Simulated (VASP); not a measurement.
Level of theory: PW91 GGA, VASP's PBE PAW potentials (set 64) (plane waves; VASP).

Input for VASP

### INCAR
```
GGA = 91
SYSTEM = TaC
PREC = Accurate
ISMEAR = 1   # Methfessel-Paxton
ENCUT = 520
LASPH = .TRUE.
LWAVE = .FALSE.
ISIF = 2   # forces and stress, cell fixed
LMAXMIX = 6   # l cut-off of mixed one-centre charges
EDIFF = 1E-7   # SCF stop (eV)
NELM = 100   # most electronic steps
LREAL = .FALSE.
LCHARG = .FALSE.
ALGO = Normal   # blocked Davidson
SIGMA = 0.1   # width (eV)
```

File POSCAR:
```
TaC
1
    0.0000000000     2.2868284863     2.2868284863
    2.2868284863     0.0000000000     2.2868284863
    2.2868284863     2.2868284863     0.0000000000
Ta C
1 1
Direct
  0.0000000000   0.0000000000   0.0000000000
  0.5000000000   0.5000000000   0.5000000000
```

File KPOINTS:
```
Regular mesh
0
Gamma
 14 14 14
0 0 0
```

POTCAR, in this order: Ta_pv C (PBE.64 set). Program: vasp_std.

### Question
What will the output report for the number of irreducible k-points (NKPTS), largest plane-wave count, number of space-group operations, FFT grid (NGX, NGY, NGZ)?

### Answer

```
Property                                       Value
--------------------------------------  ------------
number of irreducible k-points (NKPTS)           104
largest plane-wave count                         656
number of space-group operations                  48
FFT grid (NGX, NGY, NGZ)                24 × 24 × 24
```

The compound is TaC in the rock salt structure. This cell is one point of a volume scan, at 1.06 of the reference volume. The electron count is odd and the run is not spin-polarised, which forces a metal.
